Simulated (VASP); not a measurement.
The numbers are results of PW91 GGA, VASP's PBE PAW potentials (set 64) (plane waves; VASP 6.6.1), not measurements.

VASP ran on this input.

### KPOINTS
```
k-points along high-symmetry lines
15
Line-mode
Reciprocal
  0.000000   0.000000   0.000000 ! GAMMA
  0.500000   0.000000   0.500000 ! X

  0.500000   0.000000   0.500000 ! X
  0.625000   0.250000   0.625000 ! U

  0.375000   0.375000   0.750000 ! K
  0.000000   0.000000   0.000000 ! GAMMA

  0.000000   0.000000   0.000000 ! GAMMA
  0.500000   0.500000   0.500000 ! L

  0.500000   0.500000   0.500000 ! L
  0.500000   0.250000   0.750000 ! W

  0.500000   0.250000   0.750000 ! W
  0.500000   0.000000   0.500000 ! X
```

INCAR:
```
SYSTEM  =  Al
PREC  =  Accurate; ENCUT  =  520; LREAL  =  .FALSE.
LASPH  =  .TRUE.; ICHARG  =  11
EDIFF  =  1E-7; NELM  =  100; ALGO  =  Normal
ISMEAR  =  0; SIGMA  =  0.05
GGA  =  91
LWAVE  =  .FALSE.; LCHARG  =  .FALSE.; LORBIT  =  11
```

**POSCAR**
```
Al
1
   -0.0000000000     2.0209624346     2.0209624346
    2.0209624346     0.0000000000     2.0209624346
    2.0209624346     2.0209624346    -0.0000000000
Al
1
Direct
  1.0000000000   0.0000000000   1.0000000000
```

POTCAR, in this order: Al (PBE.64 set). Program: vasp_std. Read from the step before: CHGCAR.

The resulting files:

OSZICAR:
```
       N       E                     dE             d eps       ncg     rms          rms(c)
DAV:   1    -0.114433544868E+01   -0.11443E+01   -0.77206E+02   935   0.303E+02
DAV:   2    -0.331065832000E+01   -0.21663E+01   -0.20472E+01  1140   0.290E+01
DAV:   3    -0.333386233132E+01   -0.23204E-01   -0.23131E-01  1270   0.369E+00
DAV:   4    -0.333395751123E+01   -0.95180E-04   -0.95178E-04  1215   0.230E-01
DAV:   5    -0.333395812387E+01   -0.61264E-06   -0.61278E-06  1285   0.143E-02
DAV:   6    -0.333395813332E+01   -0.94580E-08   -0.84678E-08  1300   0.146E-03
   1 F= -.33339581E+01 E0= -.33329382E+01  d E =-.203987E-02
```

File OUTCAR:
```
 val. band max:        7.1265494184   @ k =   0.5000   0.2500   0.7500

 cond. band min:       7.1620010170   @ k =   0.4643   0.0000   0.4643



 k-point     1 :       0.0000    0.0000    0.0000
  band No.  band energies     occupation
      1      -3.1440      2.00000
      2      20.5764      0.00000
      3      20.5764      0.00000
      4      20.5764      0.00000
      5      22.0311      0.00000

 k-point     2 :       0.0357    0.0000    0.0357
  band No.  band energies     occupation
      1      -3.0978      2.00000
      2      20.0280      0.00000
      3      20.0280      0.00000
      4      20.2250      0.00000
      5      21.9186      0.00000

 k-point     3 :       0.0714    0.0000    0.0714
  band No.  band energies     occupation
      1      -2.9593      2.00000
      2      19.1470      0.00000
      3      19.1470      0.00000
      4      19.4505      0.00000
      5      21.6063      0.00000

 k-point     4 :       0.1071    0.0000    0.1071
  band No.  band energies     occupation
      1      -2.7288      2.00000
      2      18.2774      0.00000
      3      18.2774      0.00000
      4      18.5653      0.00000
      5      21.1527      0.00000

 k-point     5 :       0.1429    0.0000    0.1429
  band No.  band energies     occupation
      1      -2.4068      2.00000
      2      17.4664      0.00000
      3      17.4664      0.00000
      4      17.6905      0.00000
      5      20.6166      0.00000

 k-point     6 :       0.1786    0.0000    0.1786
  band No.  band energies     occupation
      1      -1.9938      2.00000
      2      16.7261      0.00000
      3      16.7261      0.00000
      4      16.8694      0.00000
      5      19.7900      0.00000

 k-point     7 :       0.2143    0.0000    0.2143
  band No.  band energies     occupation
      1      -1.4906      2.00000
      2      16.0608      0.00000
      3      16.0608      0.00000
      4      16.1201      0.00000
...
```

The density is held fixed in this step, so its total energy and stress have no physical meaning. Al is a metal: the band edges and occupations printed come from filling the levels at the k-points of this path alone, and the small gap between the edges is an artefact of that sampling.

The compound is Al in the fcc structure. It was relaxed first.
